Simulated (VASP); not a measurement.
Calculation: PBEsol GGA, VASP's PBE PAW potentials (set 64) (plane waves; VASP).

The input files of a VASP run:

**QPOINTS**
```
k-points along high-symmetry lines
13
Line-mode
Cartesian
  0.000000   0.000000   0.000000 ! GAMMA
  0.000000   0.241772   0.000000 ! H

  0.000000   0.241772   0.000000 ! H
  0.120886   0.120886   0.000000 ! N

  0.120886   0.120886   0.000000 ! N
  0.000000   0.000000   0.000000 ! GAMMA

  0.000000   0.000000   0.000000 ! GAMMA
  0.120886   0.120886   0.120886 ! P

  0.120886   0.120886   0.120886 ! P
  0.000000   0.241772   0.000000 ! H

  0.120886   0.120886   0.120886 ! P
  0.120886   0.120886   0.000000 ! N
```

**KPOINTS**
```
Automatic mesh
0
Gamma
3 3 3
0 0 0
```

**INCAR**
```
# general
SYSTEM            =  Na
PREC              =  Accurate
ENCUT             =  400
LREAL             =  .False.
LASPH             =  .True.

# electronic loop
EDIFF             =  1E-7
NELM              =  100
ALGO              =  Normal

# smearing
ISMEAR            =  1
SIGMA             =  0.1

# functional
GGA               =  PS

# ions
IBRION            =  6
NSW               =  1
ISIF              =  2
POTIM             =  0.015
NFREE             =  2

# output
LWAVE             =  .False.
LCHARG            =  .False.

# other
LPHON_DISPERSION  =  .True.
```

**POSCAR**
```
Na
1
   -6.2041966704     6.2041966704     6.2041966704
    6.2041966704    -6.2041966704     6.2041966704
    6.2041966704     6.2041966704    -6.2041966704
Na
27
Direct
  0.0000000000   0.0000000000   0.0000000000
  0.0000000000   0.0000000000   0.3333333333
  0.0000000000   0.0000000000   0.6666666667
  0.0000000000   0.3333333333   0.0000000000
  0.0000000000   0.3333333333   0.3333333333
  0.0000000000   0.3333333333   0.6666666667
  0.0000000000   0.6666666667   0.0000000000
  0.0000000000   0.6666666667   0.3333333333
  0.0000000000   0.6666666667   0.6666666667
  0.3333333333   0.0000000000   0.0000000000
  0.3333333333   0.0000000000   0.3333333333
  0.3333333333   0.0000000000   0.6666666667
  0.3333333333   0.3333333333   0.0000000000
  0.3333333333   0.3333333333   0.3333333333
  0.3333333333   0.3333333333   0.6666666667
  0.3333333333   0.6666666667   0.0000000000
  0.3333333333   0.6666666667   0.3333333333
  0.3333333333   0.6666666667   0.6666666667
  0.6666666667   0.0000000000   0.0000000000
  0.6666666667   0.0000000000   0.3333333333
  0.6666666667   0.0000000000   0.6666666667
  0.6666666667   0.3333333333   0.0000000000
  0.6666666667   0.3333333333   0.3333333333
  0.6666666667   0.3333333333   0.6666666667
  0.6666666667   0.6666666667   0.0000000000
  0.6666666667   0.6666666667   0.3333333333
  0.6666666667   0.6666666667   0.6666666667
```

POTCAR, in this order: Na_pv (PBE.64 set). Program: vasp_std.

What VASP printed:

### OUTCAR
```
 ion  position               nearest neighbor table
   1  0.000  0.000  0.000-
   2  0.000  0.000  0.333-
   3  0.000  0.000  0.667-
   4  0.000  0.333  0.000-
   5  0.000  0.333  0.333-
   6  0.000  0.333  0.667-
   7  0.000  0.667  0.000-
   8  0.000  0.667  0.333-
   9  0.000  0.667  0.667-
  10  0.333  0.000  0.000-
  11  0.333  0.000  0.333-
  12  0.333  0.000  0.667-
  13  0.333  0.333  0.000-
  14  0.333  0.333  0.333-
  15  0.333  0.333  0.667-
  16  0.333  0.667  0.000-
  17  0.333  0.667  0.333-
  18  0.333  0.667  0.667-
  19  0.667  0.000  0.000-
  20  0.667  0.000  0.333-
  21  0.667  0.000  0.667-
  22  0.667  0.333  0.000-
  23  0.667  0.333  0.333-
  24  0.667  0.333  0.667-
  25  0.667  0.667  0.000-
  26  0.667  0.667  0.333-
  27  0.667  0.667  0.667-
  LATTYP: Found a body centered cubic cell.
 ALAT       =    12.4083933408
 Subroutine PRICEL returns following result:
  LATTYP: Found a body centered cubic cell.
 ALAT       =     4.1361311132
 Subroutine GETGRP returns: Found 48 space group operations
The static configuration has the point symmetry O_h .
The dynamic configuration has the point symmetry O_h .
 Subroutine INISYM returns: Found 48 space group operations
 Subroutine IBZKPT returns following result:
 Found      4 irreducible k-points:

 Following reciprocal coordinates:
            Coordinates               Weight
  0.000000  0.000000  0.000000      1.000000
  0.333333  0.000000  0.000000     12.000000
  0.333333  0.333333  0.000000      8.000000
 -0.333333  0.333333  0.333333      6.000000
 Subroutine IBZKPT_HF returns following result:
   k-points           NKPTS =      4   k-points in BZ     NKDIM =      4   number of bands    NBANDS=    113
   number of dos      NEDOS =    301   number of ions     NIONS =     27
   total plane-waves  NPLWV = 343000
   dimension x,y,z NGX =    70 NGY =   70 NGZ =   70
   dimension x,y,z NGXF=   140 NGYF=  140 NGZF=  140
   ions per type =              27
   PREC   = accura    normal or accurate (medium, high low for compatibility)
   ISTART =      0    job   : 0-new  1-cont  2-samecut
   ICHARG =      2    charge: 1-file 2-atom 10-const
   ISPIN  =      1    spin polarized calculation?
   LNONCOLLINEAR =      F non collinear calculations
   LSORBIT =      F    spin-orbit coupling
   INIWAV =      1    electr: 0-lowe 1-rand  2-diag
   ENCUT  =  400.0 eV  29.40 Ry    5.42 a.u.  17.52 17.52 17.52*2*pi/ulx,y,z
   NELM   =    100;   NELMIN=  2; NELMDL= -5     # of ELM steps
   EDIFF  = 0.1E-06   stopping-criterion for ELM
   LREAL  =      F    real-space projection
   NLSPLINE    = F    spline interpolate recip. space projectors
   LMAXMIX     =    2 max onsite mixed and CHGCAR
   VOSKOWN=      0    Vosko Wilk Nusair interpolation
   EDIFFG = 0.1E-05   stopping-criterion for IOM
   NSW    =    361    number of steps for IOM
   NBLOCK =      1;   KBLOCK =    361    inner block; outer block
   IBRION =      6    ionic relax: 0-MD 1-quasi-New 2-CG
   NFREE  =      2    steps in history (QN), initial steepest desc. (CG)
   ISIF   =      2    stress and relaxation
   ISYM   =      2    0-nonsym 1-usesym 2-fastsym
   TEIN   =    0.0    initial temperature
...
```

File OSZICAR:
```
       N       E                     dE             d eps       ncg     rms          rms(c)
DAV:   1     0.159854750156E+04    0.15985E+04   -0.90419E+04  1096   0.141E+03
DAV:   2     0.751638731752E+02   -0.15234E+04   -0.15053E+04   904   0.434E+02
DAV:   3    -0.344117312753E+02   -0.10958E+03   -0.10590E+03   999   0.147E+02
DAV:   4    -0.378574140603E+02   -0.34457E+01   -0.34152E+01   976   0.227E+01
DAV:   5    -0.379374291666E+02   -0.80015E-01   -0.80001E-01   951   0.372E+00    0.122E+00
DAV:   6    -0.378968804210E+02    0.40549E-01   -0.89896E-02  1031   0.179E+00    0.751E-01
DAV:   7    -0.378837183524E+02    0.13162E-01   -0.71687E-02  1015   0.149E+00    0.246E-01
DAV:   8    -0.378824966831E+02    0.12217E-02   -0.60785E-03   948   0.622E-01    0.207E-02
DAV:   9    -0.378824971086E+02   -0.42547E-06   -0.12816E-04   992   0.697E-02    0.769E-03
DAV:  10    -0.378825015435E+02   -0.44350E-05   -0.50132E-06   965   0.118E-02    0.583E-04
DAV:  11    -0.378825014885E+02    0.55043E-07   -0.82808E-08   525   0.134E-03
   1 F= -.37882501E+02 E0= -.37880468E+02  d E =-.610069E-02
 Found     1 degrees of freedom:
       N       E                     dE             d eps       ncg     rms          rms(c)
DAV:   1    -0.378811245081E+02    0.13770E-02   -0.87484E-01  1404   0.273E+00    0.327E-02
DAV:   2    -0.378823906678E+02   -0.12662E-02   -0.12887E-02  1532   0.451E-01    0.118E-02
DAV:   3    -0.378824301893E+02   -0.39522E-04   -0.43519E-04  1552   0.961E-02    0.995E-03
DAV:   4    -0.378824330063E+02   -0.28171E-05   -0.37234E-05  1839   0.241E-02    0.810E-03
DAV:   5    -0.378824318661E+02    0.11403E-05   -0.13339E-06  1527   0.338E-02    0.112E-03
DAV:   6    -0.378824320222E+02   -0.15610E-06   -0.16986E-06  1942   0.617E-03    0.185E-03
DAV:   7    -0.378824320256E+02   -0.34124E-08   -0.72001E-08   829   0.259E-03
   2 F= -.37882432E+02 E0= -.37880400E+02  d E =-.609614E-02
       N       E                     dE             d eps       ncg     rms          rms(c)
DAV:   1    -0.378780999107E+02    0.43321E-02   -0.27315E+00  1378   0.479E+00    0.607E-02
DAV:   2    -0.378823785484E+02   -0.42786E-02   -0.44000E-02  1830   0.892E-01    0.378E-02
DAV:   3    -0.378824342419E+02   -0.55693E-04   -0.10121E-03  1576   0.179E-01    0.178E-02
DAV:   4    -0.378824332384E+02    0.10035E-05   -0.48598E-05  1967   0.457E-02    0.109E-02
DAV:   5    -0.378824311323E+02    0.21061E-05   -0.63129E-06  2150   0.366E-02    0.187E-03
DAV:   6    -0.378824319957E+02   -0.86343E-06   -0.95933E-06  1879   0.144E-02    0.141E-03
DAV:   7    -0.378824320189E+02   -0.23196E-07   -0.29610E-07  1213   0.429E-03
   3 F= -.37882432E+02 E0= -.37880400E+02  d E =-.609614E-02
```

OUTCAR:
```
------------------------ aborting loop because EDIFF is reached ----------------------------------------
  FORCE on cell =-STRESS in cart. coord.  units (eV):
  Direction    XX          YY          ZZ          XY          YZ          ZX
  --------------------------------------------------------------------------------------
  Total       -0.1460329     -0.1461240     -0.1461240      0.0000000      0.0000000      0.0000000
  in kB       -0.2449315     -0.2450843     -0.2450843      0.0000000      0.0000000      0.0000000
  external PRESSURE =      -0.2450334 kB  Pullay stress =       0.0000000 kB
  volume of cell :      955.25
      direct lattice vectors                 reciprocal lattice vectors
    -6.204196670  6.204196670  6.204196670     0.000000000  0.080590611  0.080590611
     6.204196670 -6.204196670  6.204196670     0.080590611  0.000000000  0.080590611
     6.204196670  6.204196670 -6.204196670     0.080590611  0.080590611  0.000000000
 POSITION                                       TOTAL-FORCE (eV/Angst)
 -----------------------------------------------------------------------------------
     -0.01500      0.00000      0.00000         0.009460      0.000000     -0.000000
      2.06807      2.06807     -2.06807        -0.002269     -0.002335      0.002335
      4.13613      4.13613     -4.13613        -0.000311     -0.000400      0.000400
      2.06807     -2.06807      2.06807        -0.002269      0.002335     -0.002335
      4.13613      0.00000      0.00000        -0.001939      0.000000     -0.000000
      6.20420      2.06807     -2.06807         0.000077      0.000334     -0.000334
      4.13613     -4.13613      4.13613        -0.000311      0.000400     -0.000400
      6.20420     -2.06807      2.06807         0.000077     -0.000334      0.000334
      8.27226      0.00000      0.00000         0.001370      0.000000     -0.000000
     -2.06807      2.06807      2.06807        -0.000311      0.000400      0.000400
      0.00000      4.13613      0.00000         0.000016     -0.001682     -0.000000
      2.06807      6.20420     -2.06807         0.000467      0.000000     -0.000409
      0.00000      0.00000      4.13613         0.000016     -0.000000     -0.001682
      2.06807      2.06807      2.06807        -0.002269     -0.002335     -0.002335
      4.13613      4.13613     -0.00000        -0.000203     -0.000258     -0.000000
      2.06807     -2.06807      6.20420         0.000467     -0.000409     -0.000000
      4.13613     -0.00000      4.13613        -0.000203      0.000000     -0.000258
      6.20420      2.06807      2.06807         0.000077      0.000334      0.000334
     -4.13613      4.13613      4.13613        -0.002269      0.002335      0.002335
     -2.06807      6.20420      2.06807        -0.000203      0.000000      0.000258
      0.00000      8.27226      0.00000         0.000016      0.001682     -0.000000
     -2.06807      2.06807      6.20420        -0.000203      0.000258     -0.000000
     -0.00000      4.13613      4.13613         0.000077     -0.000334     -0.000334
      2.06807      6.20420      2.06807         0.000467      0.000000      0.000409
      0.00000      0.00000      8.27226         0.000016      0.000000      0.001682
      2.06807      2.06807      6.20420         0.000467      0.000409     -0.000000
      4.13613      4.13613      4.13613        -0.000311     -0.000400     -0.000400
 -----------------------------------------------------------------------------------
    total drift:                               -0.001937     -0.000000     -0.000000
  FREE ENERGIE OF THE ION-ELECTRON SYSTEM (eV)
  ---------------------------------------------------
  free  energy   TOTEN  =       -37.8824320189 eV

  energy  without entropy=      -37.8763358838  energy(sigma->0) =      -37.88039997
```
(Selected blocks of OUTCAR.)

The cell is a supercell, built from Na (bcc). The forces aren't converged well enough for soft phonons: the total drift (0.0019 eV/Å) is nearly as large as the force on a nearest neighbour (0.0023 eV/Å along x), and the run gives imaginary modes of about 31i cm⁻¹, though bcc sodium is stable at room temperature. Check such modes with a denser k-mesh and other smearing before reading them as an instability.
